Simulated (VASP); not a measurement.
An input for the unnamed code (written as the equivalent of a VASP run, and not itself run):

Unnamed-code input:
```yaml
crystal:
  lattice:
    - [4.8601800, 0.0000000, 0.0000000]
    - [0.0000000, 4.8601800, 0.0000000]
    - [0.0000000, 0.0000000, 4.8601800]
  atoms:
    - { symbol: Ca, position: [0.0000000, 0.5000000, 0.5000000] }
    - { symbol: Ca, position: [0.5000000, 0.0000000, 0.5000000] }
    - { symbol: Ca, position: [0.5000000, 0.5000000, 0.0000000] }
    - { symbol: Sb, position: [0.0000000, 0.0000000, 0.0000000] }
    - { symbol: N, position: [0.5000000, 0.5000000, 0.5000000] }
kpoints:
  mp_grid: { grid: [6, 6, 6] }
hamiltonian:
  xc: lda
  pseudopotentials: { kind: paw }
magnetization: { noncollinear: true, spin_orbit: true }
scf:
  occupations: { method: fermi_dirac, width: 0.02 }
  max_iter: 100
output: { forces: true, stress: true, eigenvalues: true }
```

Task: Translate this input to VASP (INCAR, KPOINTS, POSCAR, choice of POTCAR).

Result: One answer among several that fit: 
### POSCAR
```
Ca3SbN
1
    4.8601800000     0.0000000000     0.0000000000
    0.0000000000     4.8601800000     0.0000000000
    0.0000000000     0.0000000000     4.8601800000
Ca Sb N
3 1 1
Direct
  0.0000000000   0.5000000000   0.5000000000
  0.5000000000   0.0000000000   0.5000000000
  0.5000000000   0.5000000000   0.0000000000
  0.0000000000   0.0000000000   0.0000000000
  0.5000000000   0.5000000000   0.5000000000
```

INCAR:
```
SYSTEM=Ca3SbN
PREC=Accurate; ENCUT=400; LREAL=F
LASPH=T
EDIFF=1E-6; NELM=100; ALGO=Normal
LMAXMIX=4
ISMEAR=-1; SIGMA=0.02
GGA_COMPAT=F
MAGMOM=0.0 0.0 0.0 0.0 0.0 0.0 0.0 0.0 0.0 0.0 0.0 0.0 0.0 0.0 0.0
LSORBIT=T; LNONCOLLINEAR=T
ISIF=2
LWAVE=F; LCHARG=F; LORBIT=11
```

### KPOINTS
```
Regular mesh
0
Gamma
  6 6 6
0 0 0
```

POTCAR, in this order: Ca_sv Sb N (LDA.64 set). Program: vasp_ncl.

Limits of the translation: each code has its own PAW files, so the cut-off isn't converted (ENCUT is set for VASP's; basis.ecutwfc is left out, and the unnamed code then takes the one that its files recommend); the unnamed code stops its SCF on the density residual and VASP on the energy change (EDIFF); the unnamed code's lda is the Perdew-Wang form, while the LDA potentials of VASP carry Perdew-Zunger's.

The structure comes from a computed database's Ca3SbN entry (Pm-3m); how it stands against other phases isn't given here. The cell was not relaxed at this level. The run is one of a series of settings (GGA_COMPAT = .FALSE., LNONCOLLINEAR = .TRUE., LSORBIT = .TRUE., MAGMOM = 0.0 0.0 0.0 0.0 0.0 0.0 0.0 0.0 0.0 0.0 0.0 0.0 0.0 0.0 0.0, program vasp_ncl against the base run), some of them coarse on purpose.
